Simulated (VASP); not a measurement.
OSZICAR of a VASP run on Tm (hcp cell with the lattice scaled by 0.98 and the atoms slightly displaced):

### OSZICAR
```
       N       E                     dE             d eps       ncg     rms          rms(c)
DAV:   1     0.262034518977E+03    0.26203E+03   -0.12684E+04  8758   0.367E+03
DAV:   2     0.362207449546E+02   -0.22581E+03   -0.21702E+03  7572   0.427E+02
DAV:   3     0.534917582245E+00   -0.35686E+02   -0.34242E+02  8867   0.128E+02
DAV:   4    -0.733783536015E+01   -0.78728E+01   -0.77430E+01 12621   0.504E+01
DAV:   5    -0.781252279238E+01   -0.47469E+00   -0.47060E+00 10375   0.175E+01    0.357E+01
DAV:   6    -0.112104672197E+02   -0.33979E+01   -0.78753E+00  8525   0.522E+01    0.279E+01
DAV:   7    -0.186998396807E+02   -0.74894E+01   -0.96630E+01  7386   0.745E+01    0.887E+01
DAV:   8    -0.139115487937E+02    0.47883E+01   -0.25412E+00 11032   0.270E+01    0.634E+01
DAV:   9    -0.915766495374E+01    0.47539E+01   -0.35898E+00  7301   0.402E+01    0.347E+01
DAV:  10    -0.822595136708E+01    0.93171E+00   -0.17279E+00 10769   0.225E+01    0.159E+01
DAV:  11    -0.799233087396E+01    0.23362E+00   -0.82609E-01 10700   0.125E+01    0.816E+00
DAV:  12    -0.799942362046E+01   -0.70927E-02   -0.16539E-01 10768   0.652E+00    0.810E+00
DAV:  13    -0.801263673885E+01   -0.13213E-01   -0.49614E-02 10971   0.425E+00    0.904E+00
DAV:  14    -0.800730143478E+01    0.53353E-02   -0.76540E-02 10417   0.319E+00    0.779E+00
DAV:  15    -0.800077166590E+01    0.65298E-02   -0.13053E-02 10207   0.476E+00    0.652E+00
DAV:  16    -0.800957903848E+01   -0.88074E-02   -0.10076E-01 10704   0.498E+00    0.356E+00
DAV:  17    -0.800686190072E+01    0.27171E-02   -0.13770E-02 10816   0.282E+00    0.304E+00
DAV:  18    -0.800797564108E+01   -0.11137E-02   -0.18928E-02  9471   0.437E+00    0.274E+00
DAV:  19    -0.801349540674E+01   -0.55198E-02   -0.22450E-02 10181   0.484E+00    0.160E+00
DAV:  20    -0.801552882086E+01   -0.20334E-02   -0.89238E-03 11708   0.276E+00    0.921E-01
DAV:  21    -0.801601648401E+01   -0.48766E-03   -0.44277E-03 11833   0.122E+00    0.104E+00
DAV:  22    -0.801569381744E+01    0.32267E-03   -0.68360E-04 11490   0.897E-01    0.958E-01
DAV:  23    -0.801577839684E+01   -0.84579E-04   -0.68502E-04 12071   0.719E-01    0.918E-01
DAV:  24    -0.801595505155E+01   -0.17665E-03   -0.18712E-03 10320   0.151E+00    0.564E-01
DAV:  25    -0.801652179365E+01   -0.56674E-03   -0.30596E-03 10102   0.997E-01    0.510E-01
DAV:  26    -0.801625848188E+01    0.26331E-03   -0.42301E-04 10277   0.847E-01    0.404E-01
DAV:  27    -0.801616927811E+01    0.89204E-04   -0.19404E-04 11839   0.214E-01    0.342E-01
DAV:  28    -0.801605317830E+01    0.11610E-03   -0.94206E-05 11478   0.218E-01    0.230E-01
DAV:  29    -0.801597316355E+01    0.80015E-04   -0.20122E-04 10608   0.403E-01    0.115E-01
DAV:  30    -0.801598768222E+01   -0.14519E-04   -0.12602E-04 11115   0.377E-01    0.101E-01
DAV:  31    -0.801600098348E+01   -0.13301E-04   -0.59543E-05 10653   0.128E-01    0.579E-02
DAV:  32    -0.801600145981E+01   -0.47633E-06   -0.14689E-05  8344   0.127E-01    0.450E-02
DAV:  33    -0.801600327811E+01   -0.18183E-05   -0.13051E-05  3970   0.949E-02    0.322E-02
DAV:  34    -0.801600691690E+01   -0.36388E-05   -0.16524E-05  4155   0.907E-02    0.240E-02
DAV:  35    -0.801600851380E+01   -0.15969E-05   -0.82019E-06  3841   0.871E-02    0.230E-02
DAV:  36    -0.801601083962E+01   -0.23258E-05   -0.67020E-06  3688   0.676E-02    0.201E-02
DAV:  37    -0.801601408795E+01   -0.32483E-05   -0.11230E-05  3424   0.870E-02    0.173E-02
DAV:  38    -0.801601740872E+01   -0.33208E-05   -0.10719E-05  3919   0.729E-02    0.157E-02
DAV:  39    -0.801601692682E+01    0.48190E-06   -0.67050E-06  7466   0.216E-02
   1 F= -.80160169E+01 E0= -.77914146E+01  d E =-.449205E+00  mag=     2.3282
```

### Question
Which electronic solver shows in the log?

### Answer
It is blocked Davidson (ALGO = Normal, or the opening steps of other solvers). The INCAR had ALGO = Normal.

### Question
How was spin treated?

### Answer
Collinear spin (ISPIN = 2): the summary line carries one mag value, 2.33 μB in the cell.

### Question
Can the final energy be trusted as converged?

### Answer
Self-consistency was reached. It stopped with EDIFF = 1E-6, NELM = 100 (PBE GGA, plane waves, VASP's PBE PAW potentials (set 64)).  The run has a spin-polarised start.

The structure is a computed database's hcp Tm entry with its lattice scaled by 0.98 and its atoms moved off their sites, so it is not an equilibrium structure. The 4f electrons are treated as valence in plain PBE, without a U or spin–orbit coupling, which leaves partly filled 4f bands at the Fermi level; the moment and energy belong to that description and only one magnetic start was tried here. The k-mesh is coarse (spacing up to 0.39 per Å, 2π included), so the numbers may not be converged in it.
